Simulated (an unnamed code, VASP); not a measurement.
# Cross-check of SiSnSe3 between VASP and the unnamed code, part 2 of 2

One calculation is typed for both programs; each brings its own data sets. How far apart do they land? The cell is generated by rule, not measured, and may not be a known phase. The cell is taken from a series of runs on this material, whose earlier steps may have relaxed, scaled, displaced or heated it; both programs get it as it stands.

VASP 6.6.1 and the unnamed code.

So far: The starting structure; VASP: zone-centre phonons, LDA.

### Step 2. VASP: zone-centre phonons, LDA (continued)

Level of this step: LDA; plane waves and PAW (Sn_d, Si, Se); invented cell (VASP).

From OUTCAR (step 2):

```text
ion  position               nearest neighbor table
   1  0.000  0.000  0.000-
   2  0.500  0.500  0.500-   3 2.39   4 2.39   5 2.39   3 2.39   4 2.39   5 2.39
   3  0.500  0.500  0.000-   2 2.39   2 2.39
   4  0.500  0.000  0.500-   2 2.39   2 2.39
   5  0.000  0.500  0.500-   2 2.39   2 2.39

  LATTYP: Found a simple cubic cell.
 ALAT       =     4.7893173666

 Subroutine GETGRP returns: Found 48 space group operations
 (whereof 48 operations were pure point group operations)

The static configuration has the point symmetry O_h .

 Found     20 irreducible k-points:

   k-points           NKPTS =     20   k-points in BZ     NKDIM =     20   number of bands    NBANDS=     24

   dimension x,y,z NGX =    36 NGY =   36 NGZ =   36
   dimension x,y,z NGXF=    72 NGYF=   72 NGZF=   72

   ENCUT  =  500.0 eV  36.75 Ry    6.06 a.u.   8.73  8.73  8.73*2*pi/ulx,y,z

   NELECT =      36.0000    total number of electrons

 k-points in reciprocal lattice and weights: Automatic mesh
   0.00000000  0.00000000  0.00000000       0.005
   0.16666667  0.00000000  0.00000000       0.028
   0.33333333  0.00000000  0.00000000       0.028
   0.50000000  0.00000000  0.00000000       0.014
   0.16666667  0.16666667  0.00000000       0.056
   0.33333333  0.16666667  0.00000000       0.111
   0.50000000  0.16666667  0.00000000       0.056
   0.33333333  0.33333333  0.00000000       0.056
   0.50000000  0.33333333  0.00000000       0.056
[...]
0.50000000  0.50000000  0.33333333       0.028
   0.50000000  0.50000000  0.50000000       0.005

 average (electrostatic) potential at core
       1-101.3285       2 -86.1782       3 -58.5493       4 -58.5493       5 -58.5493

  Total        0.1666934      0.1666934      0.1666934      0.0000000      0.0000000      0.0000000
  in kB        2.4311291      2.4311291      2.4311291      0.0000000      0.0000000      0.0000000
  external PRESSURE =       2.4311291 kB  Pullay stress =       0.0000000 kB

  energy-cutoff  :      500.00
  volume of cell :      109.86
      direct lattice vectors                 reciprocal lattice vectors
     4.789317367  0.000000000  0.000000000     0.208798023  0.000000000  0.000000000
     0.000000000  4.789317367  0.000000000     0.000000000  0.208798023  0.000000000
     0.000000000  0.000000000  4.789317367     0.000000000  0.000000000  0.208798023

 POSITION                                       TOTAL-FORCE (eV/Angst)
 -----------------------------------------------------------------------------------
      0.00000      0.00000      0.00000         0.000000      0.000000      0.000000
      2.39466      2.39466      2.39466         0.000000      0.000000      0.000000
      2.39466      2.39466      0.00000         0.000000      0.000000      0.000000
      2.39466      0.00000      2.39466         0.000000      0.000000      0.000000
      0.00000      2.39466      2.39466         0.000000      0.000000      0.000000
 -----------------------------------------------------------------------------------
    total drift:                                0.000000      0.000000      0.000000

 Eigenvectors and eigenvalues of the dynamical matrix
 ----------------------------------------------------

   1 f  =    7.500686 THz    47.128202 2PiTHz  250.195965 cm-1    31.020332 meV
             X         Y         Z           dx          dy          dz
      0.000000  0.000000  0.000000     0.007651   -0.008922    0.000000
      2.394659  2.394659  2.394659     0.441181   -0.514462   -0.000000
      2.394659  2.394659  0.000000     0.093688   -0.109250    0.000000
      2.394659  0.000000  2.394659     0.093688    0.536295   -0.000000
      0.000000  2.394659  2.394659    -0.459903   -0.109250   -0.000000

   2 f  =    7.500686 THz    47.128202 2PiTHz  250.195965 cm-1    31.020332 meV
             X         Y         Z           dx          dy          dz
      0.000000  0.000000  0.000000    -0.000000    0.000000   -0.011753
      2.394659  2.394659  2.394659    -0.000000    0.000000   -0.677726
      2.394659  2.394659  0.000000    -0.000000    0.000000    0.706487
      2.394659  0.000000  2.394659    -0.000000   -0.000000   -0.143921
      0.000000  2.394659  2.394659     0.000000    0.000000   -0.143921

   3 f  =    7.500686 THz    47.128202 2PiTHz  250.195965 cm-1    31.020332 meV
             X         Y         Z           dx          dy          dz
      0.000000  0.000000  0.000000     0.008922    0.007651   -0.000000
      2.394659  2.394659  2.394659     0.514462    0.441181    0.000000
      2.394659  2.394659  0.000000     0.109250    0.093688    0.000000
      2.394659  0.000000  2.394659     0.109250   -0.459903   -0.000000
      0.000000  2.394659  2.394659    -0.536295    0.093688   -0.000000

   4 f  =    0.029981 THz     0.188378 2PiTHz    1.000068 cm-1     0.123993 meV
             X         Y         Z           dx          dy          dz
      0.000000  0.000000  0.000000    -0.159358   -0.399676   -0.373462
      2.394659  2.394659  2.394659    -0.072706   -0.182348   -0.170388
      2.394659  2.394659  0.000000    -0.126807   -0.318037   -0.290743
      2.394659  0.000000  2.394659    -0.126807   -0.311151   -0.297177
      0.000000  2.394659  2.394659    -0.124062   -0.318037   -0.297177

   5 f  =    0.029981 THz     0.188378 2PiTHz    1.000068 cm-1     0.123993 meV
             X         Y         Z           dx          dy          dz
      0.000000  0.000000  0.000000     0.544428   -0.153599   -0.067931
      2.394659  2.394659  2.394659     0.248390   -0.070078   -0.030993
      2.394659  2.394659  0.000000     0.433222   -0.122224   -0.052885
      2.394659  0.000000  2.394659     0.433222   -0.119578   -0.054055
      0.000000  2.394659  2.394659     0.423841   -0.122224   -0.054055

   6 f  =    0.029981 THz     0.188378 2PiTHz    1.000068 cm-1     0.123993 meV
             X         Y         Z           dx          dy          dz
      0.000000  0.000000  0.000000    -0.053029   -0.375867    0.424878
      2.394659  2.394659  2.394659    -0.024194   -0.171486    0.193846
      2.394659  2.394659  0.000000    -0.042197   -0.299091    0.330771
      2.394659  0.000000  2.394659    -0.042197   -0.292615    0.338091
      0.000000  2.394659  2.394659    -0.041284   -0.299091    0.338091

   7 f/i=    1.440882 THz     9.053328 2PiTHz   48.062648 cm-1     5.959006 meV
             X         Y         Z           dx          dy          dz
      0.000000  0.000000  0.000000     0.269779    0.509266    0.166790
      2.394659  2.394659  2.394659    -0.265485   -0.501160   -0.164136
      2.394659  2.394659  0.000000     0.024164    0.045614   -0.148592
      2.394659  0.000000  2.394659     0.024164   -0.453701    0.014939
      0.000000  2.394659  2.394659    -0.240344    0.045614    0.014939

   8 f/i=    1.440882 THz     9.053328 2PiTHz   48.062648 cm-1     5.959006 meV
             X         Y         Z           dx          dy          dz
      0.000000  0.000000  0.000000     0.535404   -0.248258   -0.107987
      2.394659  2.394659  2.394659    -0.526882    0.244307    0.106268
      2.394659  2.394659  0.000000     0.047955   -0.022236    0.096205
      2.394659  0.000000  2.394659     0.047955    0.221172   -0.009672
      0.000000  2.394659  2.394659    -0.476988   -0.022236   -0.009672

   9 f/i=    1.440882 THz     9.053328 2PiTHz   48.062648 cm-1     5.959006 meV
             X         Y         Z           dx          dy          dz
      0.000000  0.000000  0.000000     0.022647   -0.197402    0.566101
      2.394659  2.394659  2.394659    -0.022286    0.194260   -0.557091
      2.394659  2.394659  0.000000     0.002028   -0.017681   -0.504336
      2.394659  0.000000  2.394659     0.002028    0.175864    0.050704
      0.000000  2.394659  2.394659    -0.020176   -0.017681    0.050704

  10 f/i=    2.080381 THz    13.071417 2PiTHz   69.394031 cm-1     8.603759 meV
             X         Y         Z           dx          dy          dz
      0.000000  0.000000  0.000000    -0.000000    0.000000   -0.000000
      2.394659  2.394659  2.394659    -0.000000    0.000000    0.000000
      2.394659  2.394659  0.000000     0.004056   -0.704894    0.000000
      2.394659  0.000000  2.394659    -0.004056    0.000000    0.055748
      0.000000  2.394659  2.394659     0.000000    0.704894   -0.055748

  11 f/i=    2.080381 THz    13.071417 2PiTHz   69.394031 cm-1     8.603759 meV
             X         Y         Z           dx          dy          dz
      0.000000  0.000000  0.000000    -0.000000   -0.000000   -0.000000
      2.394659  2.394659  2.394659    -0.000000   -0.000000    0.000000
      2.394659  2.394659  0.000000    -0.707095   -0.004042    0.000000
      2.394659  0.000000  2.394659     0.707095   -0.000000    0.000331
      0.000000  2.394659  2.394659    -0.000000    0.004042   -0.000331

  12 f/i=    2.080381 THz    13.071417 2PiTHz   69.394031 cm-1     8.603759 meV
             X         Y         Z           dx          dy          dz
      0.000000  0.000000  0.000000     0.000000   -0.000000   -0.000000
      2.394659  2.394659  2.394659    -0.000000   -0.000000   -0.000000
      2.394659  2.394659  0.000000     0.000012    0.055749   -0.000000
      2.394659  0.000000  2.394659    -0.000012   -0.000000    0.704906
      0.000000  2.394659  2.394659     0.000000   -0.055749   -0.704906

  13 f/i=    3.430982 THz    21.557498 2PiTHz  114.445253 cm-1    14.189397 meV
             X         Y         Z           dx          dy          dz
      0.000000  0.000000  0.000000    -0.010103   -0.554668    0.086849
      2.394659  2.394659  2.394659    -0.006349   -0.348591    0.054582
      2.394659  2.394659  0.000000     0.009364    0.514091    0.021009
      2.394659  0.000000  2.394659     0.009364   -0.134173   -0.080495
      0.000000  2.394659  2.394659    -0.002444    0.514091   -0.080495

  14 f/i=    3.430982 THz    21.557498 2PiTHz  114.445253 cm-1    14.189397 meV
             X         Y         Z           dx          dy          dz
      0.000000  0.000000  0.000000     0.561399   -0.009122    0.007048
      2.394659  2.394659  2.394659     0.352821   -0.005733    0.004430
      2.394659  2.394659  0.000000    -0.520330    0.008454    0.001705
      2.394659  0.000000  2.394659    -0.520330   -0.002206   -0.006533
      0.000000  2.394659  2.394659     0.135801    0.008454   -0.006533

  15 f/i=    3.430982 THz    21.557498 2PiTHz  114.445253 cm-1    14.189397 meV
             X         Y         Z           dx          dy          dz
      0.000000  0.000000  0.000000    -0.005552    0.086957    0.554715
      2.394659  2.394659  2.394659    -0.003489    0.054650    0.348620
      2.394659  2.394659  0.000000     0.005145   -0.080596    0.134184
      2.394659  0.000000  2.394659     0.005145    0.021035   -0.514135
      0.000000  2.394659  2.394659    -0.001343   -0.080596   -0.514135

 ELASTIC MODULI CONTR FROM IONIC RELAXATION (kBar)
 Direction    XX          YY          ZZ          XY          YZ          ZX
 --------------------------------------------------------------------------------
 XX           0.0000      0.0000      0.0000      0.0000      0.0000      0.0000
 YY           0.0000      0.0000      0.0000      0.0000      0.0000      0.0000
 ZZ           0.0000      0.0000      0.0000      0.0000      0.0000      0.0000
 XY           0.0000      0.0000      0.0000      0.0000      0.0000      0.0000
 YZ           0.0000      0.0000      0.0000      0.0000      0.0000      0.0000
 ZX           0.0000      0.0000      0.0000      0.0000      0.0000      0.0000
 --------------------------------------------------------------------------------
```

The k-mesh is coarse for a metal.

### Step 3. The unnamed code: zone-centre phonons, LDA

Unnamed-code runs on norm-conserving files, of PseudoDojo where its log says so.

The same cell, functional (in two slightly different forms), mesh and smearing now go to the unnamed code, which takes its cutoff from its data sets.

The input, input.yaml:

```yaml
crystal:
  lattice:
    - [4.7893173666, 0.0, 0.0]
    - [0.0, 4.7893173666, 0.0]
    - [0.0, 0.0, 4.7893173666]
  atoms:
    - { symbol: Sn, position: [0.0, 0.0, 0.0] }
    - { symbol: Si, position: [0.5, 0.5, 0.5] }
    - { symbol: Se, position: [0.5, 0.5, 0.0] }
    - { symbol: Se, position: [0.5, 0.0, 0.5] }
    - { symbol: Se, position: [0.0, 0.5, 0.5] }
kpoints:
  mp_grid: { grid: [6, 6, 6] }
hamiltonian:
  xc: lda
  pseudopotentials: { kind: nc, accuracy: standard }
scf:
  occupations: { method: gaussian, width: 0.27211 }
output:
  eigenvalues: true
phonons:
  method: dfpt
```

The run is started by

```console
$ dft run input.yaml --threads 4 --pin off --max-ram 8192MiB --backend cpu --events-out ev --progress --plain --runs-dir out
```

Log:

```text
zone centre: on kpoints.mp_grid the ground state, and the responses unless they are solved on pairs of k-points, stand on 64 of the mesh's 216 k-points, reduced under 8 symmetry operations, with k and −k counted as one. Each operation leaves every solved displacement unchanged or reverses it
Engine: dft, aarch64-unknown-linux-gnu
Pseudopotentials: kind: nc
Pseudopotential: Sn, nc, valence charge 14, recommended cutoff 979.609905 eV (normal), Sn.nc.paw (PseudoDojo's, or run here from an input of PseudoDojo's; its table is named by hamiltonian.pseudopotentials.accuracy)
Pseudopotential: Si, nc, valence charge 4, recommended cutoff 435.38218 eV (normal), Si.nc.paw (PseudoDojo's, or run here from an input of PseudoDojo's; its table is named by hamiltonian.pseudopotentials.accuracy)
Pseudopotential: Se, nc, valence charge 16, recommended cutoff 1170.089609 eV (normal), Se.nc.paw (PseudoDojo's, or run here from an input of PseudoDojo's; its table is named by hamiltonian.pseudopotentials.accuracy)
Functional definition: SPW92
  exchange = slater_x
  correlation = pw_c
Crystal: 5 atoms, lattice volume = 109.855 Å³
Basis set: ecut = 1170.089609 eV, 9939 PW (Γ), exchange–correlation on 108×108×108 points (8 copies of the dense FFT grid, shifted against one another)
Bands: 40, of which v1, the nominal top of the filled ones, is band 33 counted from 1 (32 counted from 0)
Symmetry: 48 space group operations
k-points: 64 of 216 (irreducible under 8 space group operations)
Non-local potential: Sn, projectors of the file, l = 0: 2, l = 1: 2, l = 2: 2
Non-local potential: Si, projectors of the file, l = 0: 2, l = 1: 2, l = 2: 2
Non-local potential: Se, projectors of the file, l = 0: 2, l = 1: 2, l = 2: 2
Initial density: superposition of atomic densities (chi_scale 0.1, normalization cell, long waves kept (reshape's long-wave potential 0.01 eV rms))
Initial wavefunctions: pseudopotential atomic-orbital guess
Functional: x = slater, c = lda
SCF iter   1: F=—  HF=-12147.074565 eV  |F-HF|=—  |Δ(HF+E_count)|=         —  Δρ=2.79e-2  dr2=7.02e-1  ethr=3.10e-3  ⟨swp⟩=7.0  Hψ=10335  notcnv=0
preconditioner: auto → Kerker (q_TF=auto, 2.506 Å⁻¹)  [metal: Δε(μ)=0.081 eV  Ē_g=9.211 eV  σ=0.272 eV  W_gap=0.16  n_scr=26 (ndim 8)  ℏωp=18.1 eV  f_vac=0.000  D(μ)=3.32/eV (n_scr^D=26)]
SCF iter   2: F=—  HF=-12146.860805 eV  |F-HF|=—  |Δ(HF+E_count)|=   2.14e-1  Δρ=1.49e-2  dr2=1.84e-1  ethr=1.06e-3  ⟨swp⟩=1.3  Hψ=3093  notcnv=0
SCF iter   3: F=—  HF=-12146.796749 eV  |F-HF|=—  |Δ(HF+E_count)|=   6.41e-2  Δρ=3.42e-3  dr2=5.54e-3  ethr=2.79e-4  ⟨swp⟩=3.0  Hψ=5215  notcnv=0
SCF iter   4: F=—  HF=-12146.796102 eV  |F-HF|=—  |Δ(HF+E_count)|=   6.47e-4  Δρ=1.05e-3  dr2=6.97e-4  ethr=8.39e-6  ⟨swp⟩=2.0  Hψ=3460  notcnv=0
SCF iter   5: F=—  HF=-12146.795858 eV  |F-HF|=—  |Δ(HF+E_count)|=   2.44e-4  Δρ=3.44e-4  dr2=9.31e-5  ethr=1.06e-6  ⟨swp⟩=2.0  Hψ=3249  notcnv=0
SCF iter   6: F=—  HF=-12146.795877 eV  |F-HF|=—  |Δ(HF+E_count)|=   1.87e-5  Δρ=9.69e-5  dr2=5.43e-6  ethr=1.41e-7  ⟨swp⟩=2.0  Hψ=3528  notcnv=0
SCF iter   7: F=—  HF=-12146.796265 eV  |F-HF|=—  |Δ(HF+E_count)|=   3.89e-4  Δρ=1.08e-5  dr2=1.93e-7  ethr=8.23e-9  ⟨swp⟩=2.0  Hψ=3406  notcnv=0
SCF iter   8: F=—  HF=-12146.796265 eV  |F-HF|=—  |Δ(HF+E_count)|=   1.09e-8  Δρ=5.37e-6  dr2=2.61e-8  ethr=2.93e-10  ⟨swp⟩=2.0  Hψ=3684  notcnv=0
SCF iter   9: F=—  HF=-12146.796265 eV  |F-HF|=—  |Δ(HF+E_count)|=   6.87e-9  Δρ=8.04e-7  dr2=4.83e-10  ethr=3.95e-11  ⟨swp⟩=2.0  Hψ=3585  notcnv=0
SCF iter  10: F=—  HF=-12146.796265 eV  |F-HF|=—  |Δ(HF+E_count)|=  2.00e-11  Δρ=1.27e-7  dr2=1.90e-11  ethr=1.00e-12  ⟨swp⟩=2.4  Hψ=4473  notcnv=0
SCF iter  11: F=-12146.796265 eV  HF=-12146.796265 eV  |F-HF|=5.46e-12  |Δ(HF+E_count)|=    0.00e0  Δρ=3.53e-8  dr2=1.39e-12  ethr=1.00e-12  ⟨swp⟩=14.0  Hψ=15053  notcnv=0
SCF 1 converged in 11 iterations: F = -12146.796265 eV  dr2 = 1.39e-12
DFPT response loops at Γ: preconditioner auto → Kerker (q_TF=auto, 2.506 Å⁻¹) (partly filled bands, converged f_vac=0.000); β = 1.00, the filter's whole step (`scf.mixing.beta` (0.50) is not read by the response loops under this deck's `scf.mixing.preconditioner`; to damp them name `kerker` or `kerker_dos`, under which they read `scf.mixing.beta`, and type it under 1.00, their step now; both keys bind the ground state too); Broyden in place of MSR1
SCF converged after 11 iterations
Free energy (F): -12146.796265 eV
Harris-Foulkes:  -12146.796265 eV  (|F-HF|=5.46e-12)
Internal energy: -12146.667061 eV  (E = F + TS)
E sigma→0 (E₀):  -12146.731663 eV
Entropy (-TS):   -0.129204 eV (-25.841 meV/atom)
Fermi energy:    9.918710 eV
--- Per-component energies (eV) ---
  E_band       = -1148.266491
  E_kinetic    = 7714.371830
  E_local      = -8935.544736  (includes V_loc(G=0)·N_el)
  E_nonlocal   = -4745.764516
  E_hartree    = 3294.252174
  E_xc         = -2581.509034
  E_vxc        = -1769.833412  (∫ρ·V_xc dr)
  E_ewald      = -6892.472779
  E_smearing   = -0.129204  (= −TS)
  E_closure    = 0.000000  (closes the sum)
  Σ components = -12146.796265   (vs F -12146.796265, Δ=0.00e0)
--- Band table (eV; the first three rows and the last of 64) ---
  k-point 0: bands = [... 29 lower, 8.3022, 8.3022, 8.7308, 8.7308, 8.7308, 13.7203, 13.7203, 13.7203, ... 3 higher]
  k-point 1: bands = [... 29 lower, 8.0124, 8.5111, 8.6691, 8.6691, 9.1692, 12.7773, 13.3081, 13.3081, ... 3 higher]
  k-point 2: bands = [... 29 lower, 7.2996, 8.1375, 8.8257, 8.8257, 10.5577, 11.2419, 12.6613, 12.6613, ... 3 higher]
  k-point 63: bands = [... 29 lower, 8.2728, 10.5156, 10.5156, 10.5156, 11.7232, 11.7232, 11.7232, 13.7056, ... 3 higher]
--- Phonons (Γ-DFPT): 4 representative perturbations + reference, on 64 of 216 k-points (Σ response iterations 13) ---
  k mesh reduced under 8 symmetry operations, with k and −k counted as one. Each operation leaves every solved displacement unchanged or reverses it
  ASR residual: 1.789e-4 → 0.000e0 eV/Å²; symmetrization residual: 4.059e-5 eV/Å²
  ASR residual per site (eV/Å²): 1.79e-4 7.82e-5 2.37e-5 2.37e-5 2.37e-5
  Γ frequencies (cm⁻¹): -114.76 -114.76 -114.76 -70.72 -70.72 -70.72 -48.87 -48.87 -48.87 0.00 0.00 0.00 248.28 248.28 248.28
  non-analytic LO–TO correction: not included (Born effective charges unavailable; polar crystals: no LO–TO splitting at Γ)
```

Run time: 2.3 min. Hardware: 4 threads of Arm Neoverse V2, shared host; peak memory 3.2 GiB.

The column dr2 measures how far the density is from self-consistency, as an energy; F and HF (Harris–Foulkes) agree once it is small.

### Step 4. Differences

Known differences besides the potentials themselves: the data sets hold 66 valence electrons in the unnamed code (on norm-conserving files, of PseudoDojo where its log says so) and 36 in VASP; the cutoff is 1170.09 eV in the unnamed code and 500 eV in VASP; VASP's log shows a relativistic correction to its local exchange, the unnamed code's none. Total energies have different zeros and are not compared.

Both answers:

| quantity | unnamed code | VASP | difference |
| --- | --- | --- | --- |
| optical mode 1 to 3 (imaginary, printed as negative) (cm⁻¹) | -114.8 | -114.4 | -0.3 |
| optical mode 4 to 6 (imaginary, printed as negative) (cm⁻¹) | -70.7 | -69.4 | -1.3 |
| optical mode 7 to 9 (imaginary, printed as negative) (cm⁻¹) | -48.9 | -48.1 | -0.8 |
| optical mode 10 to 12 (cm⁻¹) | 248.3 | 250.2 | -0.77 % |

Modes are paired by rising frequency, not by their patterns, so a pair may set unlike modes beside each other; they are those without the splitting of longitudinal modes.

### Step 5. Outcome

```json
{"r.m.s. difference of the optical zone-centre modes, each program's sorted by frequency (zone-centre phonons, LDA)": "1.2 cm⁻¹", "difference in optical mode 10 to 12 (zone-centre phonons, LDA)": "-0.8 %"}
```

The r.m.s. difference of the optical zone-centre modes, each program's sorted by frequency is 1.2 cm⁻¹ (zone-centre phonons, LDA). The data sets hold unlike numbers of valence electrons (66 in the unnamed code and 36 in VASP), so part of the differences may come from the potentials. Among the rows given in per cent, the largest difference of the zone-centre phonons, LDA pair is in optical mode 10 to 12, -0.8 %. 2 further pairs of this series are not shown here. Such differences can come from data sets, numerical settings and the points named under the comparisons, not from the functional's error against experiment.

[Lines on the potential files, build, host, timing and source positions are cut from VASP's logs without a mark.]

[Logs are printed without paths, hosts, clocks, repeated set-up lines and the standing remarks that a program may print on its own settings, such as how far it seeks lower states.]

[Hosts, paths, dates, database ids (printed as entryN), source tags and the programs' standing remarks are cut or masked in the printed files.]

[VASP runs that did not converge can be left out without a line of their own.]
